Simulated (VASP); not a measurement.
Computed with r2SCAN meta-GGA, VASP's PBE PAW potentials (set 64) (plane waves; VASP).

The input files of a VASP run:

POSCAR:
```
Yb
1.0
  0.0000000000   2.6918014043   2.7456374324
  2.6918014043   0.0000000000   2.7456374324
  2.6918014043   2.6918014043   0.0000000000
Yb
1
Cartesian
  0.0000000000   0.0000000000   0.0000000000
```

**INCAR**
```
PREC  =  Accurate
EDIFF  =  1E-7   ! SCF stop (eV)
SIGMA  =  0.1
ENCUT  =  480
ALGO  =  Normal   ! blocked Davidson
NELM  =  100   ! most electronic steps
LMIXTAU  =  .TRUE.
LASPH  =  .TRUE.   ! aspherical one-centre terms
LWAVE  =  .FALSE.
METAGGA  =  R2SCAN
LREAL  =  .FALSE.   ! projection in real space or not
SYSTEM  =  Yb
LMAXMIX  =  6
ISIF  =  2
ISMEAR  =  1
LCHARG  =  .FALSE.
```

### KPOINTS
```
Automatic mesh
0
G
12 12 12
0 0 0
```

POTCAR, in this order: Yb_2 (PBE.64 set). Program: vasp_std.

Output

### OSZICAR
```
       N       E                     dE             d eps       ncg     rms          rms(c)
DAV:   1    -0.295431572060E+02   -0.29543E+02   -0.44322E+03  2720   0.854E+02
DAV:   2    -0.335374139013E+02   -0.39943E+01   -0.39528E+01  3248   0.492E+01
DAV:   3    -0.335650601546E+02   -0.27646E-01   -0.27608E-01  3800   0.459E+00
DAV:   4    -0.335651240213E+02   -0.63867E-04   -0.63866E-04  3640   0.181E-01
DAV:   5    -0.335651240759E+02   -0.54651E-07   -0.54613E-07  3616   0.470E-03    0.925E+00
DAV:   6    -0.333411561210E+02    0.22397E+00   -0.37701E-01  2608   0.581E+00    0.526E+00
DAV:   7    -0.335210707130E+02   -0.17991E+00   -0.87340E-02  2624   0.353E+00    0.206E-01
DAV:   8    -0.333706858002E+02    0.15038E+00   -0.50951E-02  2832   0.261E+00    0.107E-01
DAV:   9    -0.334792184776E+02   -0.10853E+00   -0.37021E-02  2752   0.154E+00    0.947E-02
DAV:  10    -0.334790711015E+02    0.14738E-03   -0.13560E-04  3880   0.116E-01    0.990E-02
DAV:  11    -0.334742116740E+02    0.48594E-02   -0.79573E-05  2640   0.100E-01    0.106E-01
DAV:  12    -0.334585425182E+02    0.15669E-01   -0.17428E-03  2616   0.376E-01    0.592E-02
DAV:  13    -0.334539643809E+02    0.45781E-02   -0.14908E-03  2736   0.398E-01    0.106E-01
DAV:  14    -0.334539079802E+02    0.56401E-04   -0.22725E-05  3688   0.497E-02    0.118E-01
DAV:  15    -0.334536851966E+02    0.22278E-03   -0.32552E-04  2704   0.796E-02    0.115E-01
DAV:  16    -0.334536881131E+02   -0.29165E-05   -0.64873E-06  3176   0.267E-02    0.137E-01
DAV:  17    -0.334537378837E+02   -0.49771E-04   -0.68703E-05  2624   0.934E-02    0.752E-02
DAV:  18    -0.334537405417E+02   -0.26580E-05   -0.18251E-06  3592   0.141E-02    0.829E-02
DAV:  19    -0.334537486135E+02   -0.80718E-05   -0.21569E-05  2872   0.531E-02    0.358E-02
DAV:  20    -0.334537466033E+02    0.20102E-05   -0.13565E-05  2784   0.361E-02    0.119E-02
DAV:  21    -0.334537458446E+02    0.75875E-06   -0.17380E-06  3448   0.103E-02    0.663E-03
DAV:  22    -0.334537454280E+02    0.41655E-06   -0.48425E-07  2712   0.623E-03    0.431E-03
DAV:  23    -0.334537457657E+02   -0.33768E-06   -0.11231E-07  2896   0.406E-03    0.146E-03
DAV:  24    -0.334537452297E+02    0.53607E-06   -0.73188E-08  1528   0.166E-03    0.161E-03
DAV:  25    -0.334537455825E+02   -0.35289E-06   -0.57476E-09  1320   0.110E-03    0.131E-03
DAV:  26    -0.334537452283E+02    0.35427E-06   -0.78222E-09  1328   0.916E-04    0.904E-04
DAV:  27    -0.334537453472E+02   -0.11894E-06   -0.20351E-09  1312   0.509E-04    0.549E-04
DAV:  28    -0.334537453607E+02   -0.13479E-07   -0.15019E-09  1328   0.348E-04
   1 F= -.33453745E+02 E0= -.33453685E+02  d E =-.181411E-03
```

### OUTCAR
```
------------------------ aborting loop because EDIFF is reached ----------------------------------------
  FORCE on cell =-STRESS in cart. coord.  units (eV):
  Direction    XX          YY          ZZ          XY          YZ          ZX
  --------------------------------------------------------------------------------------
  Total       -0.0832819     -0.0832819     -0.0961427      0.0000000     -0.0000000     -0.0000000
  in kB       -3.3535281     -3.3535281     -3.8713955      0.0000000     -0.0000000     -0.0000000
  external PRESSURE =      -3.5261506 kB  Pullay stress =       0.0000000 kB
  volume of cell :       39.79
      direct lattice vectors                 reciprocal lattice vectors
     0.000000000  2.691801404  2.745637432    -0.185749216  0.185749216  0.182107074
     2.691801404  0.000000000  2.745637432     0.185749216 -0.185749216  0.182107074
     2.691801404  2.691801404  0.000000000     0.185749216  0.185749216 -0.182107074
 POSITION                                       TOTAL-FORCE (eV/Angst)
 -----------------------------------------------------------------------------------
      0.00000      0.00000      0.00000        -0.000000      0.000000      0.000000
 -----------------------------------------------------------------------------------
    total drift:                               -0.000000     -0.000000     -0.000000
  FREE ENERGIE OF THE ION-ELECTRON SYSTEM (eV)
  ---------------------------------------------------
  free  energy   TOTEN  =       -33.4537453607 eV

  energy  without entropy=      -33.4535639496  energy(sigma->0) =      -33.45368489
```
(Selected blocks of OUTCAR.)

OUTCAR:
```
 val. band max:        1.3168763363   @ k =  -0.4167   0.0000   0.2500

 cond. band min:       1.3264099729   @ k =  -0.3333   0.1667   0.3333


 Fermi energy:         1.3192514266

 k-point     1 :       0.0000    0.0000    0.0000
  band No.  band energies     occupation
      1     -22.7236      2.00000
      2     -22.7211      2.00000
      3     -22.7211      2.00000
      4      -3.7228      2.00000
      5       4.7019      0.00000
      6       4.8333      0.00000
      7       4.8333      0.00000
      8       6.7424      0.00000

 k-point     2 :       0.0833    0.0000    0.0000
  band No.  band energies     occupation
      1     -22.7404      2.00000
      2     -22.7254      2.00000
      3     -22.7232      2.00000
      4      -3.5694      2.00000
      5       4.5123      0.00000
      6       4.8240      0.00000
      7       4.9072      0.00000
      8       6.6378      0.00000

 k-point     3 :       0.1667    0.0000    0.0000
  band No.  band energies     occupation
      1     -22.7901      2.00000
      2     -22.7326      2.00000
      3     -22.7291      2.00000
      4      -3.1236      2.00000
      5       3.8977      0.00000
      6       4.9382      0.00000
      7       5.0538      0.00000
      8       6.5036      0.00000

 k-point     4 :       0.2500    0.0000    0.0000
  band No.  band energies     occupation
      1     -22.8571      2.00000
      2     -22.7424      2.00000
      3     -22.7371      2.00000
      4      -2.4296      2.00000
      5       3.1726     -0.00000
      6       4.8891      0.00000
      7       5.0490      0.00000
      8       6.7128      0.00000

 k-point     5 :       0.3333    0.0000    0.0000
  band No.  band energies     occupation
      1     -22.9229      2.00000
      2     -22.7522      2.00000
      3     -22.7450      2.00000
      4      -1.5686      2.00000
      5       2.4520     -0.00000
      6       4.6769      0.00000
      7       4.8550      0.00000
...
```

The 4f electrons are frozen in the core of the lanthanide potential, so the 4f bands are missing from the levels above. In divalent Yb this shell is full and carries no moment. The run gives a metal.

The crystal is elemental Yb in the fcc structure, strained on purpose along z, which makes the cell tetragonal.
